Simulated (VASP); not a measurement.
Calculation: PBE GGA, VASP's PBE PAW potentials (set 64) (plane waves; VASP).

The input files of a VASP run:

### POSCAR
```
ZrB2
3.5469260
  0.4467619642  -0.7738145534   0.0000000000
  0.4467619642   0.7738145534   0.0000000000
  0.0000000000   0.0000000000   0.9999998957
Zr B
1 2
Cart
  0.9358140693  -0.0000000000   0.9999998957
  0.4467619642   0.2579387003   0.4999999479
  0.4467619642  -0.2579387003   0.4999999479
```

**INCAR**
```
SYSTEM = ZrB2
PREC = Accurate; ENCUT = 600; LREAL = F
LASPH = T
EDIFF = 1E-7; NELM = 100; ALGO = Normal
LMAXMIX = 4
ISMEAR = 1; SIGMA = 0.1
GGA = PE
ISIF = 2
LWAVE = F; LCHARG = F
```

File KPOINTS:
```
Automatic mesh
0
Gamma
10 10 8
0 0 0
```

POTCAR, in this order: Zr_sv B (PBE.64 set). Program: vasp_std.

What VASP printed:

File OSZICAR:
```
       N       E                     dE             d eps       ncg     rms          rms(c)
DAV:   1     0.115497954849E+03    0.11550E+03   -0.10486E+04  4030   0.153E+03
DAV:   2    -0.208687035312E+02   -0.13637E+03   -0.13201E+03  4705   0.361E+02
DAV:   3    -0.273949979575E+02   -0.65263E+01   -0.64334E+01  7045   0.654E+01
DAV:   4    -0.275237452290E+02   -0.12875E+00   -0.12868E+00  4927   0.870E+00
DAV:   5    -0.275264307079E+02   -0.26855E-02   -0.26854E-02  6358   0.966E-01    0.216E+01
DAV:   6    -0.248597496083E+02    0.26667E+01   -0.78830E+00  5030   0.200E+01    0.874E+00
DAV:   7    -0.248325011581E+02    0.27248E-01   -0.90770E-01  6123   0.624E+00    0.313E+00
DAV:   8    -0.248341096154E+02   -0.16085E-02   -0.10116E-01  4908   0.298E+00    0.769E-01
DAV:   9    -0.248310245717E+02    0.30850E-02   -0.18425E-02  5198   0.112E+00    0.149E-01
DAV:  10    -0.248309780335E+02    0.46538E-04   -0.95466E-04  5187   0.298E-01    0.441E-02
DAV:  11    -0.248309909297E+02   -0.12896E-04   -0.37077E-05  5672   0.717E-02    0.128E-02
DAV:  12    -0.248309908562E+02    0.73471E-07   -0.24893E-06  5188   0.162E-02    0.433E-03
DAV:  13    -0.248309908643E+02   -0.81570E-08   -0.30001E-07  4716   0.476E-03
   1 F= -.24830991E+02 E0= -.24830937E+02  d E =-.162142E-03
```

### OUTCAR
```
------------------------ aborting loop because EDIFF is reached ----------------------------------------
  FORCE on cell =-STRESS in cart. coord.  units (eV):
  Direction    XX          YY          ZZ          XY          YZ          ZX
  --------------------------------------------------------------------------------------
  Total        0.2679114      0.1223590      0.5783918      0.0000000      0.0000000      0.0000000
  in kB       13.9124071      6.3540006     30.0353911      0.0000000      0.0000000      0.0000000
  external PRESSURE =      16.7672663 kB  Pullay stress =       0.0000000 kB
  volume of cell :       30.85
      direct lattice vectors                 reciprocal lattice vectors
     1.584631627 -2.744662959  0.000000000     0.315530746 -0.182171730  0.000000000
     1.584631627  2.744662959  0.000000000     0.315530746  0.182171730  0.000000000
     0.000000000  0.000000000  3.546925630     0.000000000  0.000000000  0.281934302
 POSITION                                       TOTAL-FORCE (eV/Angst)
 -----------------------------------------------------------------------------------
      0.15000      0.00000      0.00000        -1.940846     -0.000000      0.000000
      1.58463      0.91489      1.77346         0.970423      0.077531      0.000000
      1.58463     -0.91489      1.77346         0.970423     -0.077531      0.000000
 -----------------------------------------------------------------------------------
    total drift:                               -0.000104     -0.000000     -0.000000
  FREE ENERGIE OF THE ION-ELECTRON SYSTEM (eV)
  ---------------------------------------------------
  free  energy   TOTEN  =       -24.8309908643 eV

  energy  without entropy=      -24.8308287222  energy(sigma->0) =      -24.83093682
```
(Selected blocks of OUTCAR.)

OUTCAR:
```
 val. band max:       10.3997251695   @ k =  -0.2000   0.4000   0.1250

 cond. band min:      10.4544965914   @ k =   0.0000   0.0000   0.2500


 Fermi energy:        10.4259339643

 k-point     1 :       0.0000    0.0000    0.0000
  band No.  band energies     occupation
      1     -38.1638      2.00000
      2     -16.3565      2.00000
      3     -15.8020      2.00000
      4     -15.7968      2.00000
      5      -2.2281      2.00000
      6       7.8203      2.00000
      7       7.9356      2.00000
      8       7.9506      2.00000
      9       8.0951      2.00000
     10      13.7905      0.00000
     11      13.8411      0.00000
     12      13.8788      0.00000
     13      14.3643      0.00000

 k-point     2 :       0.1000    0.0000    0.0000
  band No.  band energies     occupation
      1     -38.1528      2.00000
      2     -16.3401      2.00000
      3     -15.8964      2.00000
      4     -15.8188      2.00000
      5      -2.0299      2.00000
      6       7.3344      2.00000
      7       7.8675      2.00000
      8       7.8857      2.00000
      9       8.1056      2.00000
     10      13.2764      0.00000
     11      13.6871      0.00000
     12      14.0129      0.00000
     13      14.1847      0.00000

 k-point     3 :      -0.1000    0.1000    0.0000
  band No.  band energies     occupation
      1     -38.1528      2.00000
      2     -16.3401      2.00000
      3     -15.8926      2.00000
      4     -15.8227      2.00000
      5      -2.0295      2.00000
      6       7.3230      2.00000
      7       7.8125      2.00000
      8       7.8828      2.00000
      9       8.1790      2.00000
     10      13.1442      0.00000
     11      13.6123      0.00000
     12      14.2499      0.00000
     13      14.2527      0.00000

 k-point     4 :       0.2000    0.0000    0.0000
  band No.  band energies     occupation
      1     -38.1240      2.00000
      2     -16.2971      2.00000
      3     -16.1394      2.00000
...
```

The compound is ZrB2 in the AlB2 type structure. This cell was strained or had an atom moved on purpose.
